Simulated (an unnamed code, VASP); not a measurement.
# Cross-check of SiMo16 (Si/Mo(110)) between VASP and the unnamed code

One calculation is typed for both programs; each brings its own data sets. How far apart do they land? Of the first pair: The cell is taken from a series of runs on this material, whose earlier steps may have relaxed, scaled, displaced or heated it; both programs get it as it stands.

Program: the unnamed code. Level of theory: plane waves, with VASP 6.6.1 beside it; PBE. Results are calculated unless marked as measured.

### 1. The starting structure

The cell holds 17 atoms: 16 Mo and 1 Si. Its edges and angles: a = 5.456 Å, b = 5.456 Å, c = 24.976 Å, α = 90.0°, β = 90.0°, γ = 70.5°. Vacuum lies along c.

### 2. The unnamed code: single point, PBE, pair 1

The unnamed code runs on its default PAW (the set named soft_2) files.

With cell and atoms fixed, the geometry can't cause a difference; cores, projectors, grids and the points listed under the comparison can.

Input file input.yaml:

```yaml
crystal:
  lattice:
    - [4.4547727215, -3.15, 0.0]
    - [4.4547727215, 3.15, 0.0]
    - [0.0, 0.0, 24.9759945711]
  atoms:
    - { symbol: Mo, position: [0.0, 0.0, 0.3203075648] }
    - { symbol: Mo, position: [0.25, 0.25, 0.4094886525] }
    - { symbol: Mo, position: [0.0, 0.0, 0.4993665527] }
    - { symbol: Mo, position: [0.2454840793, 0.2454840793, 0.5883095491] }
    - { symbol: Mo, position: [0.0, 0.5, 0.3203075648] }
    - { symbol: Mo, position: [0.25, 0.75, 0.4094886525] }
    - { symbol: Mo, position: [0.0, 0.5, 0.4998989289] }
    - { symbol: Mo, position: [0.2601760836, 0.7398239164, 0.5855974198] }
    - { symbol: Mo, position: [0.5, 0.0, 0.3203075648] }
    - { symbol: Mo, position: [0.75, 0.25, 0.4094886525] }
    - { symbol: Mo, position: [0.5, 0.0, 0.4998989289] }
    - { symbol: Mo, position: [0.7398239164, 0.2601760836, 0.5855974198] }
    - { symbol: Mo, position: [0.5, 0.5, 0.3203075648] }
    - { symbol: Mo, position: [0.75, 0.75, 0.4094886525] }
    - { symbol: Mo, position: [0.5, 0.5, 0.4984800758] }
    - { symbol: Mo, position: [0.7545159207, 0.7545159207, 0.5883095491] }
    - { symbol: Si, position: [0.0, 0.0, 0.6578382959] }
kpoints:
  mp_grid: { grid: [6, 6, 1] }
hamiltonian:
  xc: pbe
scf:
  occupations: { method: fermi_dirac, width: 0.1 }
efield:
  axis: 3
  dipole_correction: true
  ramp_width: 0.05
output:
  forces: true
  band_densities: [{ e_range: [-0.5, 0] }, { e_range: [0, 0.5] }]
  write_potential: true
  write_density: true
  volumetric_format: npy
  elf: true
```

Launch:

```
dft run input.yaml --threads 4 --pin off --max-ram 8192MiB --backend cpu --events-out ev --progress --plain --runs-dir out
```

Numbers of over 12 decimals in the logs are rounded to 6 here.

The program printed:

```text
Engine: dft, x86_64-unknown-linux-gnu
Pseudopotentials: kind: paw
Pseudopotential: Mo, paw, valence charge 14, recommended cutoff 420 eV (normal), Mo.paw
Pseudopotential: Si, paw, valence charge 4, recommended cutoff 420 eV (normal), Si.paw
Functional definition: PBE
  parameter kappa = 0.804
  parameter beta = 0.066725
  exchange = pbe_x(kappa = kappa, mu = beta*pi^2/3)
  correlation = pbe_c(beta = beta)
Crystal: 17 atoms, lattice volume = 700.953 Å³
Basis set: ecut = 420 eV, 13683 PW (Γ), exchange–correlation on 80×80×360 points (8 copies of the dense FFT grid, shifted against one another)
Bands: 137, of which v1, the nominal top of the filled ones, is band 114 counted from 1 (113 counted from 0)
Symmetry: 4 space group operations
Space group: Cmm2 (ITA 35), of the structure as read, at distance tolerance 8.9e-5 Å
k-points: 13 of 36
Non-local potential: Mo, projectors of the file, l = 0: 3, l = 1: 2, l = 2: 2, l = 3: 1
Non-local potential: Si, projectors of the file, l = 0: 2, l = 1: 2, l = 2: 2
PAW form: soft (Blöchl's): semilocal exchange-correlation on the pseudo side does not see the compensation charge
PAW one-centre angular grid: Mo, 590 points (default); XC on 64 Gauss nodes
PAW one-centre angular grid: Si, 110 points (default); XC on 64 Gauss nodes
Initial density: superposition of atomic densities (neutral atoms: chi_scale 0, normalization atom), corrected by the library's trained network
Initial wavefunctions: pseudopotential atomic-orbital guess
Functional: x = pbe(κ = 0.804, μ = 0.219515), c = pbe(β = 0.066725)
SCF iter   1: F=—  HF=-79923.386528 eV  |F-HF|=—  |Δ(HF+E_count)|=         —  Δρ=5.50e-3  dr2=5.93e0  ethr=1.77e-3  p=0.054 e·Å  D=1.40e-2 V/Å  ΔV_dip=-0.35 eV  dr2_dipole=3.40e0  V_vac-E_F(+/−)=4.59/4.94 eV  ⟨swp⟩=9.6  Hψ=8830  notcnv=0
efield: sawtooth ramp at fractional position 0.9641 (placed from the atoms, in the widest stretch of the axis that holds none; the zero of the levels goes with the place), width 0.0500; the density the first Hamiltonian is built on has a dipole p = 0.054 e·Å; the dipole correction subtracts the counter field D = 1.40e-2 V/Å, which shifts the + side's vacuum level by -0.35 eV against the − side's; the planar-averaged density in the ramp window peaks in size at 3.2e-5 e/Å³
preconditioner: auto → LDOS  [metal: Δε(μ)=0.068 eV  Ē_g=3.882 eV  σ=0.100 eV  W_gap=0.17  n_scr=124 (ndim 8)  ℏωp=14.0 eV  f_vac=0.547  D(μ)=11.59/eV (n_scr^D=62)  β→1.0]
SCF iter   2: F=—  HF=-79923.304307 eV  |F-HF|=—  |Δ(HF+E_count)|=   8.22e-2  Δρ=2.39e-3  dr2=3.87e-1  ethr=1.77e-3  p=-0.047 e·Å  D=-1.21e-2 V/Å  ΔV_dip=0.30 eV  dr2_dipole=1.81e-1  V_vac-E_F(+/−)=4.95/4.65 eV  ⟨swp⟩=1.1  Hψ=2055  notcnv=0
SCF iter   3: F=—  HF=-79923.292950 eV  |F-HF|=—  |Δ(HF+E_count)|=   1.14e-2  Δρ=8.06e-4  dr2=1.08e-2  ethr=1.70e-4  p=-0.038 e·Å  D=-9.88e-3 V/Å  ΔV_dip=0.25 eV  dr2_dipole=8.04e-4  V_vac-E_F(+/−)=4.91/4.67 eV  ⟨swp⟩=1.2  Hψ=1784  notcnv=0
SCF iter   4: F=—  HF=-79923.292226 eV  |F-HF|=—  |Δ(HF+E_count)|=   7.24e-4  Δρ=2.01e-4  dr2=6.15e-4  ethr=4.76e-6  p=-0.042 e·Å  D=-1.08e-2 V/Å  ΔV_dip=0.27 eV  dr2_dipole=1.39e-4  V_vac-E_F(+/−)=4.92/4.65 eV  ⟨swp⟩=2.2  Hψ=2518  notcnv=0
SCF iter   5: F=—  HF=-79923.292246 eV  |F-HF|=—  |Δ(HF+E_count)|=   1.98e-5  Δρ=1.03e-4  dr2=1.71e-4  ethr=2.70e-7  p=-0.044 e·Å  D=-1.14e-2 V/Å  ΔV_dip=0.28 eV  dr2_dipole=1.26e-6  V_vac-E_F(+/−)=4.93/4.64 eV  ⟨swp⟩=2.7  Hψ=2616  notcnv=0
SCF iter   6: F=—  HF=-79923.292256 eV  |F-HF|=—  |Δ(HF+E_count)|=   1.04e-5  Δρ=3.06e-5  dr2=2.41e-5  ethr=7.48e-8  p=-0.045 e·Å  D=-1.17e-2 V/Å  ΔV_dip=0.29 eV  dr2_dipole=1.10e-6  V_vac-E_F(+/−)=4.93/4.64 eV  ⟨swp⟩=2.6  Hψ=2475  notcnv=0
SCF iter   7: F=—  HF=-79923.292491 eV  |F-HF|=—  |Δ(HF+E_count)|=   2.35e-4  Δρ=9.23e-6  dr2=1.86e-6  ethr=1.06e-8  p=-0.046 e·Å  D=-1.19e-2 V/Å  ΔV_dip=0.30 eV  dr2_dipole=1.19e-10  V_vac-E_F(+/−)=4.93/4.63 eV  ⟨swp⟩=2.2  Hψ=2489  notcnv=0
SCF iter   8: F=—  HF=-79923.292492 eV  |F-HF|=—  |Δ(HF+E_count)|=   3.41e-7  Δρ=3.88e-6  dr2=2.72e-7  ethr=8.17e-10  p=-0.046 e·Å  D=-1.19e-2 V/Å  ΔV_dip=0.30 eV  dr2_dipole=2.00e-8  V_vac-E_F(+/−)=4.93/4.63 eV  ⟨swp⟩=3.0  Hψ=3077  notcnv=0
SCF iter   9: F=-79923.292492 eV  HF=-79923.292492 eV  |F-HF|=1.16e-8  |Δ(HF+E_count)|=   9.21e-8  Δρ=1.49e-6  dr2=3.05e-8  ethr=4.39e-11  p=-0.046 e·Å  D=-1.20e-2 V/Å  ΔV_dip=0.30 eV  dr2_dipole=1.48e-10  V_vac-E_F(+/−)=4.93/4.63 eV  ⟨swp⟩=16.0  Hψ=15227  notcnv=0
SCF 1 converged in 9 iterations: F = -79923.292492 eV  dr2 = 3.05e-8
  greatest PAW one-centre occupation: 0.998 electrons in one spin orbital (limit 2), on the Mo atom at site 11 (counted from 0), in its partial waves of l = 0
NSCF: frozen V_eff on 1 k-points
[...]
SCF converged after 9 iterations
Free energy (F): -79923.292492 eV
Harris-Foulkes:  -79923.292492 eV  (|F-HF|=1.16e-8)
Internal energy: -79922.869911 eV  (E = F + TS)
E sigma→0 (E₀):  -79923.081201 eV
Entropy (-TS):   -0.422581 eV (-24.858 meV/atom)
Fermi energy:    4.807558 eV
Dipole field:    D = -0.011973 V/Å  (p = -0.046380 e·Å, saw-weighted, corrected)
Work function:   Φ+ = 4.9292 eV   Φ− = 4.6302 eV
Levels:          The Fermi level and band energies are counted from a zero that moves with the ramp; work functions are not
--- Per-component energies (eV) ---
  E_band       = -4489.972373
  E_kinetic    = 7075.164410
  E_local      = -300251.216962  (includes V_loc(G=0)·N_el)
  E_nonlocal   = 2316.169054
  E_hartree    = 146185.791569
  E_xc         = -2978.319246
  E_vxc        = -3693.414573  (∫ρ·V_xc dr)
  E_paw        = -51733.130909  (= ΣΔE_a)
  E_vpaw       = -2306.110137  (= ΣTr[D̂ρ^β])
  E_aug_tail   = 0.000694  (compensation charges beyond the density's cutoff)
  E_efield     = 0.000278  (sawtooth field / dipole correction)
  E_vefield    = -2.144224  (∫n·V_field dr)
  E_ewald      = 119462.671202
  E_smearing   = -0.422581  (= −TS)
  E_closure    = 0.000000  (closes the sum)
  Σ components = -79923.292492   (vs F -79923.292492, Δ=0.00e0)
--- Forces (eV/Å), atoms counted from 1 ---
  atom   1  Mo    -0.00000000     0.00000000     0.46849916
  atom   2  Mo    -0.06550098     0.00000000    -0.53601636
  atom   3  Mo    -0.00000000    -0.00000000     0.00232532
  atom   4  Mo     0.00219157    -0.00000000     0.00302051
  atom   5  Mo    -0.00000000    -0.00000000     0.55272371
  atom   6  Mo     0.00000000    -0.01172430    -0.50140661
  atom   7  Mo     0.00000000    -0.00000000     0.00015318
  atom   8  Mo     0.00000000     0.00087076    -0.00781240
  atom   9  Mo    -0.00000000    -0.00000000     0.55272371
  atom  10  Mo     0.00000000     0.01172430    -0.50140661
  atom  11  Mo    -0.00000000    -0.00000000     0.00015318
  atom  12  Mo     0.00000000    -0.00087076    -0.00781240
  atom  13  Mo    -0.00000000     0.00000000     0.50461246
  atom  14  Mo     0.06550098    -0.00000000    -0.53601636
  atom  15  Mo     0.00000000     0.00000000    -0.00071312
  atom  16  Mo    -0.00219157     0.00000000     0.00302051
  atom  17  Si    -0.00000000    -0.00000000     0.00402450
  max |Σ_I F_I| component: 7.24e-5 eV/Å
--- Band table (eV; the first three rows and the last of 13) ---
  k-point 0: bands = [... 110 lower, 5.3009, 5.3380, 5.6911, 5.7172, 5.7582, 5.8100, 5.9804, 6.0549, ... 19 higher]
  k-point 1: bands = [... 110 lower, 5.1073, 5.2360, 5.3508, 5.4244, 5.5318, 5.7837, 5.8060, 5.8594, ... 19 higher]
  k-point 2: bands = [... 110 lower, 4.4079, 4.5013, 4.5880, 4.6779, 5.1124, 5.2828, 5.3308, 5.5137, ... 19 higher]
  k-point 12: bands = [... 110 lower, 4.0872, 4.1070, 4.1262, 4.1744, 4.2614, 4.2947, 4.5272, 4.5784, ... 19 higher]
--- Band densities, each state counted as filled ---
  window                                       electrons  max residual (eV)  cut levels
  e_range: [-0.5, 0]                            6.777778             4.6e-9           0
  e_range: [0, 0.5]                             7.277778             1.2e-6           0
```

The job ended after 31 s (4 threads of Intel Xeon Platinum 8375C at 2.90GHz (Ice Lake), shared host; peak memory 2.5 GiB).

Reading the cycles: dr2 is the Hartree energy of the density residual (eV), the measure of convergence; HF is the Harris–Foulkes estimate of the energy, which meets the free energy F at convergence.

[end of part 1 of 3]

[Lines on the potential files, build, host, timing and source positions are cut from VASP's logs without a mark.]

[Logs are printed without paths, hosts, clocks, repeated set-up lines and the standing remarks that a program may print on its own settings, such as how far it seeks lower states.]

[Hosts, paths, dates, database ids (printed as entryN), source tags and the programs' standing remarks are cut or masked in the printed files.]

[VASP runs that did not converge can be left out without a line of their own.]
